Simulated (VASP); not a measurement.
# CHBrClF: convergence, electric field gradients

CHBrClF, molecule in box, 5 atoms in the cell. LDA, electric field gradients; PAW potentials F, C, Cl, Br, H (LDA set). VASP 6.6.1.

Wanted: Vzz within 0.2 V/Å²; asymmetry within 0.03.

POSCAR of the starting run:
```
HCBrClF
1.0
   10.7300000000      0.0000000000      0.0000000000
    0.0000000000     10.1000000000      0.0000000000
    0.0000000000      0.0000000000     10.4800000000
F C Cl Br H
1 1 1 1 1
Direct
    0.4533923523      0.5132277188      0.6184494294
    0.5017148201      0.5069801980      0.5007967576
    0.6272040988      0.3958811921      0.4988024790
    0.3727959012      0.4560099010      0.3815505706
    0.5350046542      0.6041188079      0.4719608721
```

The series start from ENCUT (eV): 600; Vacuum around the molecule (Å): 8; EDIFF (eV): 1e-7; PREC: Accurate; ALGO: Normal. Each series keeps the choices made before it, and each single choice may use up half of a tolerance.

## ENCUT (eV)

| ENCUT (eV) | Vzz, largest deviation (V/Å²) | Asymmetry, largest deviation | SCF iterations | Time (s) |
|---|---|---|---|---|
| 400 | 5.16 | 0.016 | 27 | 6.4 |
| 500 | 0.37 | 0.011 | 26 | 7.9 |
| 600 | 0.26 | 0.010 | 26 | 12 |
| 700 | 0.23 | 0.005 | 26 | 14 |
| 800 | 0.11 | 0.002 | 26 | 17 |
| 1000 (reference) | 0.00 | 0.000 | 26 | 25 |

Chosen: 1000; the next looser run is off by more than half of the tolerance, so convergence isn't shown beyond this value.

## Vacuum around the molecule (Å)

| Vacuum around the molecule (Å) | Vzz, largest deviation (V/Å²) | Asymmetry, largest deviation | SCF iterations |
|---|---|---|---|
| 6 | 0.57 | 0.001 | 23 |
| 8 | 0.15 | 0.001 | 26 |
| 10 | 0.05 | 0.001 | 26 |
| 12 | 0.02 | 0.001 | 28 |
| 14 (reference) | 0.00 | 0.000 | 28 |

Chosen: 10, the loosest value from which every tighter one stays within half of the tolerance.

## EDIFF (eV)

| EDIFF (eV) | Vzz, largest deviation (V/Å²) | Asymmetry, largest deviation | SCF iterations |
|---|---|---|---|
| 0.0001 | 0.01 | 0.000 | 18 |
| 1e-5 | 0.00 | 0.000 | 21 |
| 1e-6 | 0.00 | 0.000 | 24 |
| 1e-7 | 0.00 | 0.000 | 26 |
| 1e-8 (reference) | 0.00 | 0.000 | 29 |

Chosen: 0.0001.

## PREC

| PREC | Vzz, largest deviation (V/Å²) | Asymmetry, largest deviation | SCF iterations | Time (s) |
|---|---|---|---|---|
| Accurate | 0.00 | 0.000 | 18 | 33 |
| Normal | 0.00 | 0.000 | 18 | 14 |

Chosen: Normal, the fastest of those that stay within half of the tolerance.

## ALGO

| ALGO | Vzz, largest deviation (V/Å²) | Asymmetry, largest deviation | SCF iterations | Time (s) |
|---|---|---|---|---|
| Normal | 0.00 | 0.000 | 18 | 14 |
| Fast | 0.07 | 0.000 | 17 | 14 |
| All | 0.06 | 0.000 | 14 | 10 |

Chosen: Normal; no other choice that stays within half of the tolerance saves 30 % of the time.

## All choices together

| Input | Vzz, largest deviation (V/Å²) | Asymmetry, largest deviation |
|---|---|---|
| defaults (naive) | 5.83 | 0.219 |
| chosen settings | 0.05 | 0.001 |
| reference settings throughout | 0.00 | 0.000 |

The chosen settings stay within the tolerance of the reference run, but the reference itself isn't shown to be converged in: ENCUT (eV).

Values of the reference run: Vzz: 278.1, -42.96, 366, 763.8, 27.16 V/A^2; Asymmetry: 0.062, 0.366, 0.033, 0.027, 0.038.

## The input

INCAR:
```
SYSTEM = HCBrClF
GGA = CA ; PREC = Normal
ENCUT = 1000 ; EDIFF = 1E-4
LREAL = .False. ; LASPH = .True.
ALGO = Normal ; NELM = 120
LWAVE = .False. ; LCHARG = .False.
ISMEAR = 0 ; SIGMA = 0.01
LEFG = .True. ; QUAD_EFG = 0 0 -81.65 313 2.86
```

KPOINTS:
```
k-points
0
Gamma
  1 1 1
```

POSCAR:
```
HCBrClF
1.0
   12.7300000000      0.0000000000      0.0000000000
    0.0000000000     12.1000000000      0.0000000000
    0.0000000000      0.0000000000     12.4800000000
F C Cl Br H
1 1 1 1 1
Direct
    0.4607148421      0.5110413190      0.5994671490
    0.5014454061      0.5058264463      0.5006690721
    0.6072191658      0.4130909124      0.4989943894
    0.3927808342      0.4632809917      0.4005328510
    0.5295051013      0.5869090876      0.4764543221
```

Commands:
```
cat potpaw_LDA.64/F/POTCAR potpaw_LDA.64/C/POTCAR potpaw_LDA.64/Cl/POTCAR potpaw_LDA.64/Br/POTCAR potpaw_LDA.64/H/POTCAR > POTCAR
mpirun -np 4 vasp_gam > vasp.out
```

The chosen input took VASP 6.6.1 14 s on 4 cores (AMD EPYC 9R45 (Zen 5)), a shared host.

## An input that fails: threshold far too loose

It runs to its end, but against the unchanged starting input it is off by 9.27 V/Å² in the Vzz, 0.007 in the asymmetry.

Changes against the starting input:
```
- EDIFF = 1e-07
+ EDIFF = 0.01
```
